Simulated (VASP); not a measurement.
# Mn3C (Pm-3m) in VASP: single point with PBE

Aim: the single point of Mn3C with PBE.

Program: VASP 6.6.1. These are calculated values, not measurements. Logs are shortened: lines on timing, memory, paths and dates and some standing lists are left out, and cuts for length are marked.

## 1. The cell of the first run

Symmetry: Pm-3m, No. 221, cubic system. Conventional cell: a = 3.834 Å, b = 3.834 Å, c = 3.834 Å, α = 90.00°, β = 90.00°, γ = 90.00°. Within 2.5 Å of Mn (site symmetry 4/mmm) lie 2 C at 1.92 Å. C (site symmetry m-3m) has 6 Mn at 1.92 Å within 2.5 Å.

The cell was generated, and may not be a known phase.

## 2. Single point, PBE, collinear spin, ferromagnetic start

The input, INCAR:

```
SYSTEM = Mn3C
  PREC = Accurate
  ENCUT = 700
  EDIFF = 1E-6
  ISMEAR = 0
  SIGMA = 0.1
  LREAL = .False.
  LASPH = .True.
  NELM = 200
  ALGO = Normal
  ISIF = 2
  LWAVE = .False.
  LCHARG = .True.
  ISPIN = 2
  MAGMOM = 4 4 4 4 4 4 0 0
  LORBIT = 11
  LMAXMIX = 4
  GGA = PE
  LELF = .True.
  LVHAR = .True.
  NBANDS = 63
  GGA_COMPAT = .False.
```

The input, KPOINTS:

```
regular mesh
0
Gamma
  4 4 4
  0 0 0
```

The input, POSCAR:

```
Mn3C
1.0
    0.0000000000      3.8338406903      3.8338406903
    3.8338406903      0.0000000000      3.8338406903
    3.8338406903      3.8338406903      0.0000000000
Mn C
6 2
Direct
    0.7499914383      0.2500085617      0.2500085617
    0.2500085617      0.7499914383      0.2500085617
    0.2500085617      0.7499914383      0.7499914383
    0.7499914383      0.2500085617      0.7499914383
    0.2500085617      0.2500085617      0.7499914383
    0.7499914383      0.7499914383      0.2500085617
    0.0000000000      0.0000000000      0.0000000000
    0.5000000000      0.5000000000      0.5000000000
```

Potentials or basis: VASP PAW PBE potentials, release 64 (Mn_sv, C).

Started as:

```console
$ cat potpaw_PBE.64/Mn_sv/POTCAR potpaw_PBE.64/C/POTCAR > POTCAR
$ mpirun -np 1 vasp_std > vasp.out
```

OUTCAR:

```text
SYSTEM = Mn3C
   PREC = Accurate
   ENCUT = 700
   EDIFF = 1E-6
   ISMEAR = 0
   LREAL = .False.
   LASPH = .True.
   NELM = 200
   ISIF = 2
   ISPIN = 2
   LORBIT = 11
   GGA = PE

 ion  position               nearest neighbor table
   1  0.750  0.250  0.250-   8 1.92   7 1.92   5 2.71   6 2.71   2 2.71   4 2.71   5 2.71   2 2.71
                             4 2.71   6 2.71
   2  0.250  0.750  0.250-   8 1.92   7 1.92   5 2.71   6 2.71   1 2.71   3 2.71   5 2.71   3 2.71
                             1 2.71   6 2.71
   3  0.250  0.750  0.750-   8 1.92   7 1.92   5 2.71   6 2.71   2 2.71   4 2.71   5 2.71   2 2.71
                             4 2.71   6 2.71
   4  0.750  0.250  0.750-   8 1.92   7 1.92   5 2.71   6 2.71   1 2.71   3 2.71   5 2.71   3 2.71
                             1 2.71   6 2.71
   5  0.250  0.250  0.750-   8 1.92   7 1.92   3 2.71   4 2.71   1 2.71   2 2.71   2 2.71   3 2.71
                             1 2.71   4 2.71
   6  0.750  0.750  0.250-   8 1.92   7 1.92   3 2.71   4 2.71   1 2.71   2 2.71   1 2.71   4 2.71
                             2 2.71   3 2.71
   7  0.000  0.000  0.000-   1 1.92   2 1.92   3 1.92   4 1.92   5 1.92   6 1.92
   8  0.500  0.500  0.500-   1 1.92   2 1.92   3 1.92   4 1.92   5 1.92   6 1.92

  LATTYP: Found a face centered cubic cell.
 ALAT       =     7.6676813806

  Lattice vectors:

 A1 = (   0.0000000000,   3.8338406903,   3.8338406903)
 A2 = (   3.8338406903,   0.0000000000,   3.8338406903)
 A3 = (   3.8338406903,   3.8338406903,   0.0000000000)

Analysis of symmetry for initial positions (statically):
=====================================================================
 Subroutine PRICEL returns:
 Original cell was already a primitive cell.

 Routine SETGRP: Setting up the symmetry group for a
 face centered cubic supercell.

 Subroutine GETGRP returns: Found 48 space group operations
 (whereof 48 operations were pure point group operations)
 out of a pool of 48 trial point group operations.

The static configuration has the point symmetry O_h .

Analysis of symmetry for dynamics (positions and initial velocities):
=====================================================================
 Subroutine PRICEL returns:
 Original cell was already a primitive cell.

 Routine SETGRP: Setting up the symmetry group for a
 face centered cubic supercell.

 Subroutine GETGRP returns: Found 48 space group operations
 (whereof 48 operations were pure point group operations)
 out of a pool of 48 trial point group operations.

The dynamic configuration has the point symmetry O_h .

Analysis of structural, dynamic, and magnetic symmetry:
=====================================================================
 Subroutine PRICEL returns:
 Original cell was already a primitive cell.

 Routine SETGRP: Setting up the symmetry group for a
 face centered cubic supercell.

 Subroutine GETGRP returns: Found 48 space group operations
 (whereof 48 operations were pure point group operations)
 out of a pool of 48 trial point group operations.

The overall configuration has the point symmetry O_h .

 Subroutine INISYM returns: Found 48 space group operations
 (whereof 48 operations are pure point group operations),
 and found     1 'primitive' translations

----------------------------------------------------------------------------------------

                                     Primitive cell

  volume of cell :     112.7021

  direct lattice vectors                    reciprocal lattice vectors
     0.000000000  3.833840690  3.833840690    -0.130417521  0.130417521  0.130417521
     3.833840690  0.000000000  3.833840690     0.130417521 -0.130417521  0.130417521
     3.833840690  3.833840690  0.000000000     0.130417521  0.130417521 -0.130417521

  length of vectors
     5.421869500  5.421869500  5.421869500     0.225889773  0.225889773  0.225889773

  position of ions in fractional coordinates (direct lattice)
     0.749991438  0.250008562  0.250008562
     0.250008562  0.749991438  0.250008562
     0.250008562  0.749991438  0.749991438
     0.749991438  0.250008562  0.749991438
     0.250008562  0.250008562  0.749991438
     0.749991438  0.749991438  0.250008562
[... 54 lines left out ...]
   dimension x,y,z NGXF=    96 NGYF=   96 NGZF=   96
   ions per type =               6   2
   NGX,Y,Z   is equivalent  to a cutoff of  14.72, 14.72, 14.72 a.u.
   NGXF,Y,Z  is equivalent  to a cutoff of  29.44, 29.44, 29.44 a.u.
 SYSTEM =  Mn3C
   PREC   = accura    normal or accurate (medium, high low for compatibility)
   ISTART =      0    job   : 0-new  1-cont  2-samecut
   ICHARG =      2    charge: 1-file 2-atom 10-const
   ISPIN  =      2    spin polarized calculation?
   LNONCOLLINEAR =      F non collinear calculations
   LSORBIT =      F    spin-orbit coupling
   LASPH  =      T    aspherical Exc in radial PAW
   ENCUT  =  700.0 eV  51.45 Ry    7.17 a.u.  11.70 11.70 11.70*2*pi/ulx,y,z
   NELM   =    200;   NELMIN=  2; NELMDL= -5     # of ELM steps
   EDIFF  = 0.1E-05   stopping-criterion for ELM
   LREAL  =      F    real-space projection
   EDIFFG = 0.1E-04   stopping-criterion for IOM
   NSW    =      0    number of steps for IOM
   IBRION =     -1    ionic relax: 0-MD 1-quasi-New 2-CG
   NFREE  =      0    steps in history (QN), initial steepest desc. (CG)
   ISIF   =      2    stress and relaxation
   ISYM   =      2    0-nonsym 1-usesym 2-fastsym
   POTIM  = 0.5000    time-step for ionic-motion
   TEBEG  =    0.0;   TEEND  =   0.0 temperature during run
   PSTRESS=    0.0 pullay stress
   NELECT =      98.0000    total number of electrons
   NUPDOWN=      -1.0000    fix difference up-down
   EMIN   =  10.00;   EMAX   =-10.00  energy-range for DOS
   EFERMI =   0.00;   METHOD = LEGACY
   ISMEAR =     0;   SIGMA  =   0.10  broadening in eV -4-tet -1-fermi 0-gaus
   EFERMI_NEDOS =   21; number of points for ismear=-14 and -15
   IALGO  =     38    algorithm
   IMIX   =      4    mixing-type and parameters
     AMIX     =   0.40;   BMIX     =  1.00
     AMIX_MAG =   1.60;   BMIX_MAG =  1.00
  volume/ion in A,a.u.               =      14.09        95.07
  Fermi-wavevector in a.u.,A,eV,Ry     =   1.562570  2.952829 33.220322  2.441625
  Thomas-Fermi vector in A             =   2.665469
   LORBIT       =     11    0 simple, 1 ext, 2 COOP (PROOUT), +10 PAW based schemes
   GGA     = PE    functional components
   LHFCALC =     F    Hartree Fock is set to
   AEXX    =    0.0000 exact exchange contribution
   IVDW    =     0    specifies the selected vdW correction
   LEPSILON=     F    determine dielectric tensor
   LRPA    =     F    only Hartree local field effects (RPA)
 spin polarized calculation
 Gauss-broadening in eV      SIGMA  =   0.10
  energy-cutoff  :      700.00
  volume of cell :      112.70
 maximum number of plane-waves:      4766
 NGX is ok and might be reduce to    48
   NGX = 23   NGY = 23   NGZ = 23

 number of electron      98.0000061 magnetization      14.8435824

 Free energy of the ion-electron system (eV)
  ---------------------------------------------------
  ext. energy  EPLUGINS =         0.00000000
  ---------------------------------------------------
  free energy    TOTEN  =       -67.96812147 eV

  energy without entropy =      -67.91919297  energy(sigma->0) =      -67.94365722

 E-fermi :   7.6100     XC(G=0): -11.3931

 val. band max:        7.6033170119   @ k =   0.2500   0.2500   0.0000
 cond. band min:       7.6200794249   @ k =   0.2500   0.0000   0.0000
 fundamental gap:      0.0167624129
 Fermi energy:         7.6100139999

 spin component 1

 k-point     1 :       0.0000    0.0000    0.0000
  band No.  band energies     occupation
      1     -72.5932      1.00000
      2     -72.5584      1.00000
      3     -72.5584      1.00000
      4     -72.5584      1.00000
      5     -72.5411      1.00000
      6     -72.5411      1.00000
[... 501 lines left out ...]
     60       9.0364      0.00000
     61       9.7043      0.00000
 Fermi energy:         7.6100139999

 spin component 2

 k-point     1 :       0.0000    0.0000    0.0000
  band No.  band energies     occupation
      1     -69.9119      1.00000
      2     -69.8734      1.00000
      3     -69.8734      1.00000
      4     -69.8734      1.00000
      5     -69.8544      1.00000
      6     -69.8544      1.00000
[... 501 lines left out ...]
     60      10.8682      0.00000
     61      11.0464      0.00000
 [bands above 61 left out]

------------------------ aborting loop because EDIFF is reached ----------------------------------------

  FORCE on cell =-STRESS in cart. coord.  units (eV):
  Direction    XX          YY          ZZ          XY          YZ          ZX
  --------------------------------------------------------------------------------------
  -------------------------------------------------------------------------------------
  Total       -0.6224405     -0.6224405     -0.6224405      0.0000000      0.0000000      0.0000000
  in kB       -8.8486342     -8.8486342     -8.8486342      0.0000000      0.0000000      0.0000000
  external PRESSURE =      -8.8486342 kB  Pullay stress =       0.0000000 kB

 VOLUME and BASIS-vectors are now :
 -----------------------------------------------------------------------------
  energy-cutoff  :      700.00
  volume of cell :      112.70
      direct lattice vectors                 reciprocal lattice vectors
     0.000000000  3.833840690  3.833840690    -0.130417521  0.130417521  0.130417521
     3.833840690  0.000000000  3.833840690     0.130417521 -0.130417521  0.130417521
     3.833840690  3.833840690  0.000000000     0.130417521  0.130417521 -0.130417521

 POSITION                                       TOTAL-FORCE (eV/Angst)
 -----------------------------------------------------------------------------------
      1.91699      3.83384      3.83384        -0.002477      0.000000      0.000000
      3.83384      1.91699      3.83384        -0.000000     -0.002477      0.000000
      5.75070      3.83384      3.83384         0.002477      0.000000      0.000000
      3.83384      5.75070      3.83384        -0.000000      0.002477      0.000000
      3.83384      3.83384      1.91699        -0.000000      0.000000     -0.002477
      3.83384      3.83384      5.75070        -0.000000      0.000000      0.002477
      0.00000      0.00000      0.00000         0.000000     -0.000000      0.000000
      3.83384      3.83384      3.83384        -0.000000      0.000000     -0.000000
 -----------------------------------------------------------------------------------
    total drift:                                0.000000      0.000000      0.000000

  FREE ENERGIE OF THE ION-ELECTRON SYSTEM (eV)
  ---------------------------------------------------
  free  energy   TOTEN  =       -67.9681214652 eV

  energy  without entropy=      -67.9191929747  energy(sigma->0) =      -67.94365722

 total charge

# of ion       s       p       d       tot
------------------------------------------
    1        2.199   6.058   4.691  12.949
    2        2.199   6.058   4.691  12.949
    3        2.199   6.058   4.691  12.949
    4        2.199   6.058   4.691  12.949
    5        2.199   6.058   4.691  12.949
    6        2.199   6.058   4.691  12.949
    7        0.903   1.624   0.000   2.526
    8        0.903   1.624   0.000   2.526
--------------------------------------------------
tot         14.999  39.598  28.147  82.744

 magnetization (x)

# of ion       s       p       d       tot
------------------------------------------
    1        0.008   0.008   2.342   2.358
    2        0.008   0.008   2.342   2.358
    3        0.008   0.008   2.342   2.358
    4        0.008   0.008   2.342   2.358
    5        0.008   0.008   2.342   2.358
    6        0.008   0.008   2.342   2.358
    7       -0.020  -0.144   0.000  -0.165
    8       -0.020  -0.144   0.000  -0.165
--------------------------------------------------
tot          0.010  -0.243  14.050  13.817
```

Wall time 3.8 min (1 thread of Intel Xeon Platinum 8488C (Sapphire Rapids), shared host); peak memory 0.44 GiB.

Results:

- Free energy: -67.9681 eV
- Pressure: -0.9 GPa
- Net moment: 14.84 μB per cell
- Site moments: Mn +2.36; C -0.17 μB
- Valence electrons inside the program's atomic spheres: Mn 12.95; C 2.53
